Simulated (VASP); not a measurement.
## HfTi2: structure and properties in VASP

Wanted: the relaxed cell of HfTi2 and its properties. The steps: relaxing cell and atoms (LDA), second relaxation, density, ELF and potential (LDA), band structure (LDA), total and projected DOS (LDA), electric field gradients (LDA), core levels (LDA), total energy, forces and stress (LDA), changed input and density of states (LDA), changed input. The cell is invented: other elements were put on sites of a known structure type. It may not be a known or stable phase.

Program: VASP 6.6.1. Level of theory: LDA; plane waves and PAW (Hf_pv, Ti_sv); invented cell. Results are calculated unless marked as measured.

## 1. Starting point

Before any relaxation, the start is as follows. It takes space group P-3m1 (No. 164, trigonal). Conventional cell: a = 3.145 Å, b = 3.145 Å, c = 5.411 Å, α = 90.00°, β = 90.00°, γ = 120.00°. Hf has 6 Ti at 2.31 Å nearest. Nearest to Ti lie 3 Hf at 2.31 Å. Farther neighbours are not listed.

## 2. Relaxing cell and atoms (LDA)

Properties are meant for the cell that this level of theory prefers, so cell and atoms are relaxed first (ISIF = 3) until forces and stress are small; EDIFFG sets the threshold. LDA, the lowest rung, knows the local density alone.

INCAR

```
SYSTEM = HfTi2
PREC = Accurate
ENCUT = 400
EDIFF = 1E-06
NELM = 100
ISMEAR = 1
SIGMA = 0.2
LREAL = .FALSE.
ALGO = Normal
GGA = CA
LORBIT = 11
LWAVE = .FALSE.
LCHARG = .FALSE.
IBRION = 2
NSW = 60
ISIF = 3
EDIFFG = -0.01
```

POSCAR

```
HfTi2
1.0
    3.1454652100      0.0000000000      0.0000000000
   -1.5727326000      2.7240527800      0.0000000000
    0.0000000000      0.0000000000      5.4114994700
Hf Ti
1 2
Direct
    0.0000000000      0.0000000000      0.0000000000
    0.6666666700      0.3333333300      0.2628000100
    0.3333333300      0.6666666700      0.7371999900
```

KPOINTS

```
Automatic mesh
0
Gamma
7 7 4
0 0 0
```

Potentials, in the order of the species: Hf_pv and Ti_sv (LDA family, release 64).

Command:

```bash
$ mpirun -np 1 vasp_std
```

Log:

```text
[banner, memory and clock lines left out]
running    1 mpi-ranks, on    1 nodes
 distrk:  each k-point on    1 cores,    1 groups
 distr:  one band on    1 cores,    1 groups

 POSCAR found type information on POSCAR HfTi
 POSCAR found :  2 types and       3 ions
 LDA part: xc-table for (Slater(with rela. corr.)+CA(PZ))
 , standard interpolation
 POSCAR, INCAR and KPOINTS ok, starting setup
 FFT: planning ... GRIDC
 FFT: planning ... GRID_SOFT
 FFT: planning ... GRID
 WAVECAR not read
 entering main loop
       N       E                     dE             d eps       ncg     rms          rms(c)
DAV:   1     0.332931131340E+03    0.33293E+03   -0.15833E+04  1176   0.162E+03
DAV:   2     0.142292881370E+02   -0.31870E+03   -0.31245E+03  1221   0.495E+02
DAV:   3    -0.234763001660E+02   -0.37706E+02   -0.36276E+02  2267   0.136E+02
DAV:   4    -0.263294484511E+02   -0.28531E+01   -0.27763E+01  1626   0.317E+01
DAV:   5    -0.264541968769E+02   -0.12475E+00   -0.12446E+00  1820   0.630E+00    0.599E+01
DAV:   6    -0.247068750780E+02    0.17473E+01   -0.70900E+01  1551   0.102E+02    0.204E+01
DAV:   7    -0.227594819232E+02    0.19474E+01   -0.24938E+01  1533   0.457E+01    0.193E+01
DAV:   8    -0.224896956996E+02    0.26979E+00   -0.25466E+00  1513   0.163E+01    0.509E+00
DAV:   9    -0.225055379165E+02   -0.15842E-01   -0.18417E-01  1802   0.331E+00    0.319E+00
DAV:  10    -0.225025388380E+02    0.29991E-02   -0.33335E-02  1722   0.250E+00    0.858E-01
DAV:  11    -0.225027748774E+02   -0.23604E-03   -0.57618E-03  1527   0.691E-01    0.218E-01
DAV:  12    -0.225026205625E+02    0.15431E-03   -0.62537E-04  1751   0.387E-01    0.129E-01
DAV:  13    -0.225026075505E+02    0.13012E-04   -0.12033E-04  1806   0.124E-01    0.586E-02
DAV:  14    -0.225026093920E+02   -0.18415E-05   -0.29550E-05  1682   0.716E-02    0.294E-02
DAV:  15    -0.225026104420E+02   -0.10500E-05   -0.10226E-05  1647   0.336E-02    0.397E-03
DAV:  16    -0.225026104513E+02   -0.92859E-08   -0.74872E-07   833   0.101E-02
   1 F= -.22502610E+02 E0= -.22503551E+02  d E =-.225026E+02
 curvature:   0.00 expect dE= 0.000E+00 dE for cont linesearch  0.000E+00
 trial: gam= 0.00000 g(F)=  0.454E+01 g(S)=  0.765E+01 ort = 0.000E+00 (trialstep = 0.100E+01)
 search vector abs. value=  0.122E+02
 bond charge predicted
       N       E                     dE             d eps       ncg     rms          rms(c)
DAV:   1    -0.642507139007E+02   -0.41748E+02   -0.28115E+03  1542   0.821E+02    0.622E+01
DAV:   2    -0.768447314461E+02   -0.12594E+02   -0.11216E+03  1809   0.292E+02    0.468E+01
DAV:   3    -0.302639260479E+02    0.46581E+02   -0.21678E+02  2087   0.906E+01    0.236E+01
DAV:   4    -0.240750734340E+02    0.61889E+01   -0.33663E+01  1993   0.715E+01    0.102E+01
DAV:   5    -0.237814880069E+02    0.29359E+00   -0.13149E+01  1651   0.199E+01    0.547E+00
DAV:   6    -0.238592539676E+02   -0.77766E-01   -0.97311E-01  1893   0.708E+00    0.384E+00
DAV:   7    -0.240031864731E+02   -0.14393E+00   -0.82624E-01  1985   0.738E+00    0.195E+00
DAV:   8    -0.239747568037E+02    0.28430E-01   -0.13830E-01  1925   0.388E+00    0.760E-01
DAV:   9    -0.239741939587E+02    0.56284E-03   -0.15176E-02  1670   0.988E-01    0.410E-01
DAV:  10    -0.239730478168E+02    0.11461E-02   -0.53059E-03  1677   0.980E-01    0.776E-02
DAV:  11    -0.239730678398E+02   -0.20023E-04   -0.43543E-04  1570   0.170E-01    0.519E-02
DAV:  12    -0.239730714446E+02   -0.36048E-05   -0.10778E-04  1804   0.107E-01    0.183E-02
DAV:  13    -0.239730687997E+02    0.26449E-05   -0.87431E-06  1660   0.295E-02    0.713E-03
DAV:  14    -0.239730691329E+02   -0.33320E-06   -0.96779E-07  1013   0.118E-02
   2 F= -.23973069E+02 E0= -.23969840E+02  d E =-.147046E+01
[... from here on, the cycles between the ionic steps are left out ...]
   3 F= -.25345851E+02 E0= -.25346798E+02  d E =-.284324E+01
   4 F= -.25358486E+02 E0= -.25360346E+02  d E =-.285588E+01
   5 F= -.25358890E+02 E0= -.25361271E+02  d E =-.285628E+01
   6 F= -.26456934E+02 E0= -.26455595E+02  d E =-.109804E+01
   7 F= -.25470953E+02 E0= -.25474278E+02  d E =-.112063E+00
   8 F= -.27113049E+02 E0= -.27111576E+02  d E =-.175416E+01
   9 F= -.27211257E+02 E0= -.27212665E+02  d E =-.185237E+01
  10 F= -.27376065E+02 E0= -.27373346E+02  d E =-.164808E+00
  11 F= -.27377109E+02 E0= -.27374574E+02  d E =-.165852E+00
  12 F= -.27407104E+02 E0= -.27404807E+02  d E =-.299944E-01
  13 F= -.27411717E+02 E0= -.27409855E+02  d E =-.346071E-01
  14 F= -.27411093E+02 E0= -.27409274E+02  d E =0.623233E-03
  15 F= -.27415069E+02 E0= -.27413221E+02  d E =-.335199E-02
  16 F= -.27415333E+02 E0= -.27413636E+02  d E =-.264543E-03
 trial-energy change:   -0.000265  1 .order   -0.000264   -0.000429   -0.000098
 step:   1.4618(harm=  1.4618)  dis= 0.00129  next Energy=   -27.415346 (dE=-0.278E-03)
 bond charge predicted
       N       E                     dE             d eps       ncg     rms          rms(c)
DAV:   1    -0.274154599205E+02   -0.12649E-03   -0.96631E-03  1271   0.123E+00    0.854E-02
DAV:   2    -0.274153922383E+02    0.67682E-04   -0.88930E-04  1234   0.289E-01    0.681E-02
DAV:   3    -0.274153626787E+02    0.29560E-04   -0.11850E-04  1727   0.859E-02    0.466E-02
DAV:   4    -0.274153492979E+02    0.13381E-04   -0.11019E-04  1605   0.623E-02    0.481E-02
DAV:   5    -0.274153470414E+02    0.22564E-05   -0.17531E-05  1577   0.300E-02    0.104E-02
DAV:   6    -0.274153466770E+02    0.36444E-06   -0.14321E-06   888   0.111E-02
  17 F= -.27415347E+02 E0= -.27413699E+02  d E =-.278161E-03
 curvature:  -0.82 expect dE=-0.379E-05 dE for cont linesearch -0.103E-07
 trial: gam=-0.00581 g(F)=  0.305E-06 g(S)=  0.430E-05 ort =-0.232E-05 (trialstep = 0.120E+01)
 search vector abs. value=  0.465E-05
 reached required accuracy - stopping structural energy minimisation
```

Wall time 3.3 min (1 MPI rank of AMD EPYC 9R14 (Zen 4), shared host); peak memory 0.12 GiB.

Lines that name or quote the potential files are left out of all logs, and their timing lines are given in words.

OUTCAR, selected parts (step 2):

```text
ion  position               nearest neighbor table
   1  0.000  0.000  0.000-   2 2.31   3 2.31   3 2.31   2 2.31   2 2.31   3 2.31
   2  0.667  0.333  0.263-   1 2.31   1 2.31   1 2.31
   3  0.333  0.667  0.737-   1 2.31   1 2.31   1 2.31

  LATTYP: Found a hexagonal cell.
 ALAT       =     3.1454652100
 C/A-ratio  =     1.7204130737

 Subroutine GETGRP returns: Found 12 space group operations
 (whereof 12 operations were pure point group operations)

The static configuration has the point symmetry D_3d.

 Found     28 irreducible k-points:

   k-points           NKPTS =     28   k-points in BZ     NKDIM =     28   number of bands    NBANDS=     21

   dimension x,y,z NGX =    24 NGY =   24 NGZ =   36
   dimension x,y,z NGXF=    48 NGYF=   48 NGZF=   72

   ENCUT  =  400.0 eV  29.40 Ry    5.42 a.u.   5.13  5.13  8.82*2*pi/ulx,y,z

   NELECT =      34.0000    total number of electrons

 k-points in reciprocal lattice and weights: Automatic mesh
   0.00000000  0.00000000  0.00000000       0.005
   0.14285714 -0.00000000  0.00000000       0.031
   0.28571429 -0.00000000  0.00000000       0.031
   0.42857143 -0.00000000  0.00000000       0.031
   0.14285714  0.14285714  0.00000000       0.031
   0.28571429  0.14285714  0.00000000       0.061
   0.42857143  0.14285714  0.00000000       0.031
   0.28571429  0.28571429  0.00000000       0.031
   0.00000000  0.00000000  0.25000000       0.010
[...]
0.42857143  0.14285714  0.50000000       0.031
   0.28571429  0.28571429  0.50000000       0.031

 average (electrostatic) potential at core
       1 -34.3329       2 -73.0287       3 -73.0287

 E-fermi :   7.3994

 k-point     1 :       0.0000    0.0000    0.0000
  band No.  band energies     occupation
    ...
     10     -21.8510      2.00000
     11     -21.8510      2.00000
     12       0.6723      2.00000
     13       3.3615      2.00000
     14       4.2856      2.00000
     15       7.4694      0.44609
     16       7.8172     -0.01187
     17       8.1859     -0.00000
     18       8.1859     -0.00000
     19       8.2441     -0.00000
    ...

 k-point     2 :       0.1429   -0.0000    0.0000
  band No.  band energies     occupation
    ...
     12       1.3599      2.00000
     13       3.9853      2.00000
     14       4.6914      2.00000
     15       6.9544      2.00722
     16       7.3572      1.34900
     17       7.8468     -0.00691
     18       7.8653     -0.00480
     19       8.1969     -0.00000
     20       8.3729     -0.00000
     21       8.5946     -0.00000

 k-point     3 :       0.2857   -0.0000    0.0000
  band No.  band energies     occupation
    ...
     14       5.3822      2.00000
     15       6.0532      2.00000
     16       6.9760      2.01076
     17       7.1815      2.06420
     18       7.3264      1.57449
     19       8.3096     -0.00000
     20       8.5210     -0.00000
     21       8.6913     -0.00000

  Total       -0.0105313     -0.0105313     -0.0067486     -0.0000000      0.0000000      0.0000000
  in kB       -0.3200806     -0.3200806     -0.2051139     -0.0000000      0.0000000      0.0000000
  external PRESSURE =      -0.2817584 kB  Pullay stress =       0.0000000 kB

  energy-cutoff  :      400.00
  volume of cell :       52.71
      direct lattice vectors                 reciprocal lattice vectors
     2.944417881 -0.000000001 -0.000000000     0.339625706  0.196082992 -0.000000000
    -1.472208936  2.549940685  0.000000000     0.000000000  0.392165985 -0.000000000
     0.000000000  0.000000000  7.021043663     0.000000000 -0.000000000  0.142428968

 POSITION                                       TOTAL-FORCE (eV/Angst)
 -----------------------------------------------------------------------------------
      0.00000      0.00000      0.00000        -0.000000     -0.000000      0.000000
      1.47221      0.84998      2.41364        -0.000000     -0.000000     -0.001779
     -0.00000      1.69996      4.60740         0.000000      0.000000      0.001779
 -----------------------------------------------------------------------------------
    total drift:                               -0.000000      0.000000      0.000000

  FREE ENERGIE OF THE ION-ELECTRON SYSTEM (eV)
  ---------------------------------------------------
  free  energy   TOTEN  =       -27.4153466770 eV

  energy  without entropy=      -27.4104024222  energy(sigma->0) =      -27.41369859

 reached required accuracy - stopping structural energy minimisation

 total charge
# of ion       s       p       d       tot
------------------------------------------
    1        0.438   6.415   1.820   8.673
    2        2.249   6.119   1.962  10.331
    3        2.249   6.119   1.962  10.331
--------------------------------------------------
tot          4.936  18.654   5.744  29.334

[... 3 further parts left out ...]
```

CONTCAR:

```
HfTi2
   1.00000000000000
     2.9444178807133992   -0.0000000006076180   -0.0000000000000000
    -1.4722089362024953    2.5499406853889899    0.0000000000000000
     0.0000000000000001    0.0000000000000001    7.0210436628991850
  Hf              Ti
     1     2
Direct
     0.0000000000000000    0.0000000000000000    0.0000000000000000
     0.6666666699999979    0.3333333300000021    0.3437720962000033
     0.3333333300000021    0.6666666699999979    0.6562279037999966
```

The k-mesh is coarse for a metal. Harder data sets than Hf_pv exist (the GW ones), and pressures, volumes and forces can shift noticeably with them. After so large a change of volume the plane waves of the start cell no longer fit, so the final stress carries a basis-set error. The run keeps the 12 symmetry operations of its start, so it cannot find a distortion of lower symmetry.

Relaxation path:

```csv
step,energy less that of the first step (eV),largest force (eV/Å),pressure (GPa),volume (Å³)
1,0.0000,6.8622,43.37,46.37
2,-1.4705,0.4825,-20.58,80.47
3,-2.8432,2.0433,-9.59,63.06
4,-2.8559,2.2010,-8.20,61.94
5,-2.8563,2.3135,-7.18,61.20
6,-3.9543,1.6207,-6.17,57.27
7,-2.9683,5.9501,33.16,44.87
8,-4.6104,0.0340,-1.52,53.76
9,-4.7086,0.9383,3.26,51.67
10,-4.8735,0.5918,-0.81,53.05
11,-4.8745,0.6367,-0.48,52.95
12,-4.9045,0.2530,0.67,52.42
13,-4.9091,0.0562,1.45,52.10
14,-4.9085,0.0477,-1.67,53.44
15,-4.9125,0.0039,-0.09,52.73
16,-4.9127,0.0015,-0.03,52.72
17,-4.9127,0.0018,-0.03,52.71
```

```csv
cell as run,before,after,change
a (Å),3.145,2.944,-6.4 %
b (Å),3.145,2.944,-6.4 %
c (Å),5.411,7.021,+29.7 %
volume (Å³/atom),15.46,17.57,+13.7 %
```

The atoms that moved most (Å, as changes of fractional coordinates times the final cell):

```csv
atom,dx,dy,dz,length
Ti2,0.000,0.000,0.569,0.569
Ti3,0.000,0.000,-0.569,0.569
```

Final coordinates:

```cif
data_structure
_symmetry_space_group_name_H-M 'P 1'
_symmetry_Int_Tables_number 1
_cell_length_a 2.9444
_cell_length_b 2.9444
_cell_length_c 7.0210
_cell_angle_alpha 90.000
_cell_angle_beta 90.000
_cell_angle_gamma 120.000
_cell_volume 52.71
loop_
_atom_site_label
_atom_site_type_symbol
_atom_site_fract_x
_atom_site_fract_y
_atom_site_fract_z
_atom_site_occupancy
Hf1 Hf 0.00000 0.00000 0.00000 1
Ti2 Ti 0.66667 0.33333 0.34377 1
Ti3 Ti 0.33333 0.66667 0.65623 1
```

This step gave:

```
electrons                       : 34
bands                           : 21
irreducible k points            : 28
symmetry operations             : 12
free energy (TOTEN)             : -27.42 eV
energy at zero smearing         : -27.41 eV
Fermi energy                    : 7.399 eV
pressure                        : -0.02818 GPa
metallic                        : yes
SCF cycles over all ionic steps : 185
```

It ends with a largest force of 0.002 eV/Å and a pressure of -0.03 GPa.

(Continued in part 2 of 4.)

[Lines on the potential files, build, host, timing and source positions are cut from VASP's logs without a mark.]

[Logs are printed without paths, hosts, clocks, repeated set-up lines and the standing remarks that a program may print on its own settings, such as how far it seeks lower states.]

[Hosts, paths, dates, database ids (printed as entryN), source tags and the programs' standing remarks are cut or masked in the printed files.]

[A measured line is paired with the nearest computed mode of its activity, which favours agreement.]

[In band tables of VASP the shares of atoms and orbitals are scaled to a sum of 1 inside the atoms' spheres.]
